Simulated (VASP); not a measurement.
All values below come from PBEsol GGA, VASP's PBE PAW potentials (set 64) (plane waves; VASP).

VASP ran on this input.

POSCAR:
```
ZrS2
1
    1.8149981105    -3.1436689646     0.0000000000
    1.8149981105     3.1436689646    -0.0000000000
    0.0000000000     0.0000000000     5.8723280349
Zr S
1 2
Direct
  0.0000000000   0.0000000000   0.0000000000
  0.3333330000   0.6666670000   0.2473376072
  0.6666670000   0.3333330000   0.7526623928
```

### KPOINTS
```
K-points
0
gamma
8 8 5
```

**INCAR**
```
ALGO=Normal
EDIFF=1E-7
EDIFFG=-0.01
ENCUT=520
GGA=PS
IBRION=2
ISIF=4
ISMEAR=0
LASPH=.True.
LCHARG=.False.
LMAXMIX=4
LREAL=.False.
LWAVE=.False.
NELM=100
NSW=30
PREC=Accurate
SIGMA=0.05
SYSTEM=ZrS2
```

POTCAR, in this order: Zr_sv S (PBE.64 set). Program: vasp_std.

Output

OSZICAR:
```
       N       E                     dE             d eps       ncg     rms          rms(c)
DAV:   1     0.170198001302E+03    0.17020E+03   -0.12218E+04  1280   0.139E+03
DAV:   2    -0.148472048533E+02   -0.18505E+03   -0.18313E+03  1672   0.314E+02
DAV:   3    -0.243256793167E+02   -0.94785E+01   -0.94653E+01  2296   0.667E+01
DAV:   4    -0.244984624417E+02   -0.17278E+00   -0.17276E+00  1768   0.819E+00
DAV:   5    -0.245023366059E+02   -0.38742E-02   -0.38741E-02  2096   0.103E+00    0.178E+01
DAV:   6    -0.226394183945E+02    0.18629E+01   -0.76351E+00  1480   0.158E+01    0.853E+00
DAV:   7    -0.225596542238E+02    0.79764E-01   -0.65484E-01  2024   0.484E+00    0.349E+00
DAV:   8    -0.225586940648E+02    0.96016E-03   -0.68251E-02  1784   0.182E+00    0.776E-01
DAV:   9    -0.225584441683E+02    0.24990E-03   -0.83823E-03  1792   0.683E-01    0.398E-01
DAV:  10    -0.225585960024E+02   -0.15183E-03   -0.18716E-03  1928   0.327E-01    0.170E-01
DAV:  11    -0.225585410332E+02    0.54969E-04   -0.22534E-04  1712   0.106E-01    0.436E-02
DAV:  12    -0.225585569266E+02   -0.15893E-04   -0.54260E-05  1584   0.476E-02    0.242E-02
DAV:  13    -0.225585553067E+02    0.16199E-05   -0.42078E-06  1848   0.115E-02    0.989E-03
DAV:  14    -0.225585554539E+02   -0.14715E-06   -0.10964E-06  1776   0.595E-03    0.164E-03
DAV:  15    -0.225585554944E+02   -0.40477E-07   -0.80333E-08  1104   0.179E-03
   1 F= -.22558555E+02 E0= -.22558555E+02  d E =-.225586E+02
       N       E                     dE             d eps       ncg     rms          rms(c)
DAV:   1    -0.225586282216E+02   -0.72768E-04   -0.27064E-03  1328   0.433E-01    0.383E-02
DAV:   2    -0.225585831928E+02    0.45029E-04   -0.18370E-04  1568   0.846E-02    0.216E-02
DAV:   3    -0.225585770591E+02    0.61337E-05   -0.15289E-05  1736   0.282E-02    0.888E-03
DAV:   4    -0.225585753228E+02    0.17363E-05   -0.31650E-06  1768   0.134E-02    0.373E-03
DAV:   5    -0.225585751875E+02    0.13532E-06   -0.41261E-07  1512   0.447E-03    0.152E-03
DAV:   6    -0.225585751868E+02    0.65074E-09   -0.38323E-08   816   0.146E-03
   2 F= -.22558575E+02 E0= -.22558575E+02  d E =-.196924E-04
```

OUTCAR:
```
------------------------ aborting loop because EDIFF is reached ----------------------------------------
  FORCE on cell =-STRESS in cart. coord.  units (eV):
  Direction    XX          YY          ZZ          XY          YZ          ZX
  --------------------------------------------------------------------------------------
  Total       -0.0211421     -0.0211421      0.0004614      0.0000000      0.0000000      0.0000000
  in kB       -0.5054811     -0.5054811      0.0110303      0.0000000      0.0000000      0.0000000
  external PRESSURE =      -0.3333106 kB  Pullay stress =       0.0000000 kB
  volume of cell :       67.01
      direct lattice vectors                 reciprocal lattice vectors
     1.814520751 -3.142842153 -0.000000000     0.275554854 -0.159091668  0.000000000
     1.814520751  3.142842153  0.000000000     0.275554854  0.159091668 -0.000000000
     0.000000000  0.000000000  5.875418198     0.000000000 -0.000000000  0.170200651
 POSITION                                       TOTAL-FORCE (eV/Angst)
 -----------------------------------------------------------------------------------
      0.00000      0.00000      0.00000        -0.000000      0.000000      0.000000
      1.81452      1.04762      1.45346        -0.000000      0.000000     -0.000548
      1.81452     -1.04762      4.42195         0.000000     -0.000000      0.000548
 -----------------------------------------------------------------------------------
    total drift:                               -0.000000     -0.000000      0.000000
  FREE ENERGIE OF THE ION-ELECTRON SYSTEM (eV)
  ---------------------------------------------------
  free  energy   TOTEN  =       -22.5585751868 eV

  energy  without entropy=      -22.5585751868  energy(sigma->0) =      -22.55857519

 reached required accuracy - stopping structural energy minimisation
```
(Selected blocks of OUTCAR.)

CONTCAR:
```
ZrS2
   1.00000000000000
     1.8145207506937933   -3.1428421531374120   -0.0000000000000000
     1.8145207506937933    3.1428421531374120    0.0000000000000000
     0.0000000000000000    0.0000000000000000    5.8754181975617987
  Zr              S
     1     2
Direct
     0.0000000000000000    0.0000000000000000    0.0000000000000000
     0.3333330000000032    0.6666669999999968    0.2473806472932885
     0.6666669999999968    0.3333330000000032    0.7526193527067114
```

Without a dispersion term in the relaxation, distances and binding between the weakly bound layers, chains or molecules are unreliable, and so is what depends on them.

The compound is ZrS2 in the 1T layered structure. This run relaxes it. Symmetry was kept, so distortions that lower it aren't found.
